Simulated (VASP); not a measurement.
Level of theory: PBE GGA, VASP's PBE PAW potentials (set 64) (plane waves; VASP).

VASP ran on this input.

KPOINTS:
```
Automatic
0
Gamma
 1 1 1
```

File POSCAR:
```
Al35ZrN35
1
    4.6932676572    -8.1289780179     0.0000000000
    4.6932676572     8.1289780179     0.0000000000
    0.0000000000     0.0000000000    10.0192026156
Al N Zr
35 35 1
Direct
  0.2229258977   0.1111778646   0.2495984086
  0.1096817123   0.2198020754   0.9974682976
  0.2233881962   0.1098751919   0.7525228782
  0.1092039437   0.2092132886   0.5072167832
  0.2239268046   0.4454482181   0.2275689794
  0.1097980840   0.5569273148   0.9974850805
  0.2200039376   0.4435139531   0.7522464442
  0.1093842740   0.5670378849   0.5071748169
  0.2230308065   0.7787941256   0.2496121340
  0.1106362734   0.8888536793   0.0010160314
  0.2233990672   0.7806043882   0.7524946735
  0.1087600420   0.8878641065   0.5016510178
  0.5562333995   0.1115871463   0.2502725742
  0.4444641893   0.2212017116   0.9996977151
  0.5563792390   0.1116308320   0.7504474728
  0.4453772164   0.2181273311   0.5008859582
  0.5593606368   0.4413085625   0.2453838994
  0.4475718198   0.5572349968   0.9970359068
  0.5558414005   0.4437783566   0.7515327329
  0.5593100738   0.7850330817   0.2455076818
  0.4445612697   0.8901462686   0.9996753753
  0.5557737945   0.7787618448   0.7514577094
  0.4453482190   0.8942263958   0.5009591146
  0.8900753285   0.1123912508   0.2498058841
  0.7772157657   0.2220559226   0.0008138082
  0.8858634513   0.1095522305   0.7517833080
  0.7805879945   0.2237708712   0.5008397135
  0.8901939018   0.4446148810   0.2497796215
  0.7789257155   0.5562594053   0.0001113181
  0.8859608686   0.4433040912   0.7517774600
  0.7795074573   0.5556163678   0.5004697240
  0.8894908639   0.7782193130   0.2499830958
  0.7788580480   0.8894817842   0.0000988562
  0.8882772010   0.7775759408   0.7505576018
  0.7794250033   0.8907185788   0.5005257468
  0.2229134437   0.1073535973   0.4414790830
  0.1108934033   0.2211841767   0.1894776144
  0.2225080315   0.1105878062   0.9421786167
  0.1095698094   0.2195995370   0.6964620874
  0.1110529950   0.5567756582   0.1894918183
  0.2220756720   0.4445371159   0.9455996094
  0.1096996491   0.5571254137   0.6963611155
  0.2230172361   0.7826908920   0.4414543169
  0.1111096715   0.8890570204   0.1919912208
  0.2225621672   0.7789985633   0.9421933111
  0.1105171149   0.8887756005   0.6921542721
  0.5591811496   0.1130479780   0.4415742411
  0.4439047029   0.2206160901   0.1902352122
  0.5559530865   0.1114073015   0.9410508624
  0.4443767571   0.2220777950   0.6917689458
  0.5615096701   0.4359013557   0.4362599564
  0.4509188998   0.5589341604   0.1930757913
  0.5565889098   0.4439317214   0.9425857077
  0.4422039000   0.5544924419   0.6976857021
  0.5614285564   0.7924101700   0.4363713493
  0.4440029705   0.8902924532   0.1902427184
  0.5565593690   0.7794716018   0.9424920748
  0.4443985955   0.8891870286   0.6917437788
  0.8940499389   0.1149255944   0.4416963802
  0.7784703304   0.2227190317   0.1924678572
  0.8878002308   0.1108198666   0.9418139793
  0.7782680986   0.2226312609   0.6914339900
  0.8942147336   0.4460437458   0.4416345424
  0.7806020622   0.5564401363   0.1910228804
  0.8879120220   0.4439088777   0.9417779907
  0.7769502099   0.5552944283   0.6911090968
  0.8876003451   0.7772725826   0.4418020164
  0.7804797154   0.8909927704   0.1910507350
  0.8888036791   0.7778223965   0.9413974750
  0.7769164502   0.8885080951   0.6911055165
  0.4160645262   0.5414294791   0.4825613109
```

INCAR:
```
NELMIN=4
ALGO=Fast   ! Davidson, then RMM-DIIS
ISPIN=2
MAGMOM=71*0.0423
LASPH=.TRUE.   ! aspherical one-centre terms
ISMEAR=0
NELECT=291.0
NUPDOWN=3
LCHARG=.FALSE.
LHYPERFINE=.TRUE.
NELM=100
ENCUT=400   ! plane-wave cut-off (eV)
ISYM=0
PREC=Normal
LREAL=Auto   ! projection in real space or not
GGA=PE   ! PBE
LORBIT=11
SIGMA=0.05   ! width (eV)
LWAVE=.TRUE.
LMAXMIX=4   ! l cut-off of mixed one-centre charges
EDIFF=1E-6
SYSTEM=Al35ZrN35
```

POTCAR, in this order: Al N Zr_sv (PBE.64 set). Program: vasp_gam. Read from the step before: WAVECAR.

At this cut-off the stress carries a Pulay error, which pulls relaxed volumes low. The cell is charged, with a uniform compensating background. NUPDOWN holds the moment at 3 μB, a high-spin state that isn't the ground state here: an empty spin-down level lies below the highest filled spin-up level.  The supercell is sampled at Γ alone, which is coarse: total energies, pressure and levels can be off, energies of defects by several tenths of an eV.

Problem. Estimate the energy per atom (σ→0) and pressure of this high-spin state.

Solution. 
```yaml
energy per atom (σ→0): -7.473 eV/atom
pressure: -3.00 GPa
```

### OSZICAR
```
       N       E                     dE             d eps       ncg     rms          rms(c)
DAV:   1    -0.530599473040E+03   -0.53060E+03   -0.20623E-05  1000   0.133E-02    0.477E-03
RMM:   2    -0.530599472169E+03    0.87068E-06   -0.40054E-06   642   0.446E-03    0.259E-03
RMM:   3    -0.530599472133E+03    0.35670E-07   -0.32138E-06   672   0.303E-03    0.154E-03
RMM:   4    -0.530599472115E+03    0.18557E-07   -0.36599E-07   502   0.137E-03
   1 F= -.53059947E+03 E0= -.53059947E+03  d E =-.214148E-11  mag=     3.0000
```

The cell is a supercell with a defect, built from AlN (wurtzite): Zr_Al-vac_N, charge +1.
